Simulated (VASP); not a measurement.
Computed with PBEsol GGA, VASP's PBE PAW potentials (set 64) (plane waves; VASP 6.6.1).

Input for VASP

INCAR:
```
! general
SYSTEM=P
PREC  =Accurate
ENCUT =400
LREAL =.FALSE.
LASPH =.TRUE.

! electronic loop
EDIFF =1E-8
NELM  =100
ALGO  =Normal

! smearing
ISMEAR=1
SIGMA =0.1

! functional
GGA   =PS

! ions
IBRION=1
NSW   =30
ISIF  =2
EDIFFG=-0.001

! output
LWAVE =.FALSE.
LCHARG=.FALSE.
```

POSCAR:
```
P
1.0
  1.6593181244  -5.1268648265   0.0000000000
  1.6593181244   5.1268648265   0.0000000000
  0.0000000000   0.0000000000   4.1875611504
P
4
Direct
  0.1056483563   0.8943516437   0.9273307013
  0.3943516437   0.6056483563   0.4273307013
  0.6056483563   0.3943516437   0.5726692987
  0.8943516437   0.1056483563   0.0726692987
```

**KPOINTS**
```
Automatic mesh
0
Gamma
9 9 7
0 0 0
```

POTCAR, in this order: P (PBE.64 set). Program: vasp_std.

The run wrote:

File OSZICAR:
```
       N       E                     dE             d eps       ncg     rms          rms(c)
DAV:   1     0.500523704600E+02    0.50052E+02   -0.72828E+03  2800   0.985E+02
DAV:   2    -0.198673242902E+02   -0.69920E+02   -0.68020E+02  3648   0.160E+02
DAV:   3    -0.231830325841E+02   -0.33157E+01   -0.32973E+01  3842   0.375E+01
DAV:   4    -0.232247565367E+02   -0.41724E-01   -0.41657E-01  3502   0.490E+00
DAV:   5    -0.232255379074E+02   -0.78137E-03   -0.78112E-03  3894   0.596E-01    0.101E+01
DAV:   6    -0.231030574154E+02    0.12248E+00   -0.65876E-02  3490   0.162E+00    0.589E+00
DAV:   7    -0.230496005032E+02    0.53457E-01   -0.10758E-01  3598   0.208E+00    0.264E-01
DAV:   8    -0.230491158603E+02    0.48464E-03   -0.10856E-02  3376   0.741E-01    0.170E-01
DAV:   9    -0.230491337713E+02   -0.17911E-04   -0.44668E-04  3764   0.150E-01    0.732E-02
DAV:  10    -0.230491198903E+02    0.13881E-04   -0.84094E-05  3526   0.559E-02    0.278E-02
DAV:  11    -0.230491212675E+02   -0.13772E-05   -0.81356E-06  3562   0.227E-02    0.117E-02
DAV:  12    -0.230491213990E+02   -0.13146E-06   -0.48342E-07  3746   0.467E-03    0.241E-03
DAV:  13    -0.230491213528E+02    0.46130E-07   -0.15512E-07  3418   0.251E-03    0.127E-03
DAV:  14    -0.230491213567E+02   -0.38376E-08   -0.22680E-08  2564   0.985E-04
   1 F= -.23049121E+02 E0= -.23048991E+02  d E =-.230491E+02
       N       E                     dE             d eps       ncg     rms          rms(c)
DAV:   1    -0.230491449400E+02   -0.23587E-04   -0.18541E-03  2902   0.249E-01    0.293E-02
DAV:   2    -0.230491547318E+02   -0.97918E-05   -0.99412E-05  3844   0.694E-02    0.613E-03
DAV:   3    -0.230491543392E+02    0.39260E-06   -0.15114E-06  3446   0.102E-02    0.348E-03
DAV:   4    -0.230491543546E+02   -0.15421E-07   -0.82183E-07  3718   0.576E-03    0.103E-03
DAV:   5    -0.230491543650E+02   -0.10352E-07   -0.24561E-07  3268   0.315E-03    0.114E-03
DAV:   6    -0.230491543777E+02   -0.12707E-07   -0.46605E-08  3202   0.143E-03    0.485E-04
DAV:   7    -0.230491543735E+02    0.42371E-08   -0.31016E-09  1760   0.476E-04
   2 F= -.23049154E+02 E0= -.23049024E+02  d E =-.330168E-04
       N       E                     dE             d eps       ncg     rms          rms(c)
DAV:   1    -0.230491559368E+02   -0.15591E-05   -0.14599E-04  2860   0.707E-02    0.685E-03
DAV:   2    -0.230491569386E+02   -0.10018E-05   -0.97817E-06  3832   0.208E-02    0.261E-03
DAV:   3    -0.230491569686E+02   -0.29987E-07   -0.12608E-07  3508   0.291E-03    0.185E-03
DAV:   4    -0.230491570327E+02   -0.64080E-07   -0.69863E-08  3664   0.166E-03    0.412E-04
DAV:   5    -0.230491570309E+02    0.18078E-08   -0.15683E-08  1874   0.862E-04
   3 F= -.23049157E+02 E0= -.23049025E+02  d E =-.265741E-05
```

File OUTCAR:
```
------------------------ aborting loop because EDIFF is reached ----------------------------------------
  FORCE on cell =-STRESS in cart. coord.  units (eV):
  Direction    XX          YY          ZZ          XY          YZ          ZX
  --------------------------------------------------------------------------------------
  Total        0.0018844      0.0678378      0.0760445      0.0000000      0.0000000      0.0000000
  in kB        0.0423746      1.5254914      1.7100370      0.0000000      0.0000000      0.0000000
  external PRESSURE =       1.0926343 kB  Pullay stress =       0.0000000 kB
  volume of cell :       71.25
      direct lattice vectors                 reciprocal lattice vectors
     1.659318124 -5.126864827  0.000000000     0.301328596 -0.097525489  0.000000000
     1.659318124  5.126864827  0.000000000     0.301328596  0.097525489  0.000000000
     0.000000000  0.000000000  4.187561150     0.000000000  0.000000000  0.238802483
 POSITION                                       TOTAL-FORCE (eV/Angst)
 -----------------------------------------------------------------------------------
      1.65932      4.04457      3.88322         0.000000      0.000654     -0.000021
      1.65932      1.08229      1.78944         0.000000     -0.000654     -0.000021
      1.65932     -1.08229      2.39812         0.000000      0.000654      0.000021
      1.65932     -4.04457      0.30434         0.000000     -0.000654      0.000021
 -----------------------------------------------------------------------------------
    total drift:                                0.000000     -0.000000     -0.000000
  FREE ENERGIE OF THE ION-ELECTRON SYSTEM (eV)
  ---------------------------------------------------
  free  energy   TOTEN  =       -23.0491570309 eV

  energy  without entropy=      -23.0487609245  energy(sigma->0) =      -23.04902500

 reached required accuracy - stopping structural energy minimisation
```
(Selected blocks of OUTCAR.)

**CONTCAR**
```
P
   1.00000000000000
     1.6593181243999999   -5.1268648265000003    0.0000000000000000
     1.6593181243999999    5.1268648265000003    0.0000000000000000
     0.0000000000000000    0.0000000000000000    4.1875611503999997
  P
     4
Direct
     0.1055510896748128    0.8944489103251871    0.9273231055726194
     0.3944489103251872    0.6055510896748129    0.4273231055726194
     0.6055510896748129    0.3944489103251872    0.5726768944273806
     0.8944489103251871    0.1055510896748128    0.0726768944273806
```

### OUTCAR
```
 val. band max:        7.2219525628   @ k =  -0.4444   0.1111   0.0000

 cond. band min:       7.2645068956   @ k =  -0.3333   0.3333   0.0000


 Fermi energy:         7.2271231943

 k-point     1 :       0.0000    0.0000    0.0000
  band No.  band energies     occupation
      1      -8.7548      2.00000
      2      -5.4270      2.00000
      3      -1.9310      2.00000
      4      -0.0616      2.00000
      5       2.0954      2.00000
      6       2.9644      2.00000
      7       3.1766      2.00000
      8       4.3409      2.00000
      9       4.6278      2.00000
     10       5.8687      2.00000
     11       8.1947     -0.00000
     12       8.4085     -0.00000
     13       9.1155     -0.00000
     14      10.6394      0.00000

 k-point     2 :       0.1111    0.0000    0.0000
  band No.  band energies     occupation
      1      -8.5983      2.00000
      2      -5.3024      2.00000
      3      -2.0644      2.00000
      4       0.1020      2.00000
      5       2.2407      2.00000
      6       2.2804      2.00000
      7       2.5498      2.00000
      8       4.4032      2.00000
      9       4.4061      2.00000
     10       6.0564      2.00000
     11       8.3613     -0.00000
     12       9.4289      0.00000
     13       9.8912      0.00000
     14      10.1910      0.00000

 k-point     3 :       0.2222    0.0000    0.0000
  band No.  band energies     occupation
      1      -8.1327      2.00000
      2      -4.9261      2.00000
      3      -2.6402      2.00000
      4       0.5780      2.00000
      5       0.7721      2.00000
      6       1.7849      2.00000
      7       2.6530      2.00000
      8       4.3281      2.00000
      9       4.5711      2.00000
     10       6.1423      2.00000
     11       8.3653     -0.00000
     12       9.0185     -0.00000
     13       9.9388      0.00000
     14      10.5083      0.00000

 k-point     4 :       0.3333    0.0000    0.0000
  band No.  band energies     occupation
...
```

Without a dispersion term in the relaxation, distances and binding between the weakly bound layers, chains or molecules are unreliable, and so is what depends on them.

The compound is P in the black structure. The band edges printed above don't enclose a gap: 20 electrons fill ten bands, yet band 11 is partly filled at the k-point of the "val. band max", so this run gives a metal. Real black phosphorus is a semiconductor. This run relaxes the ions in a fixed cell. Symmetry was kept, so distortions that lower it aren't found. The start is the result of an earlier pass.
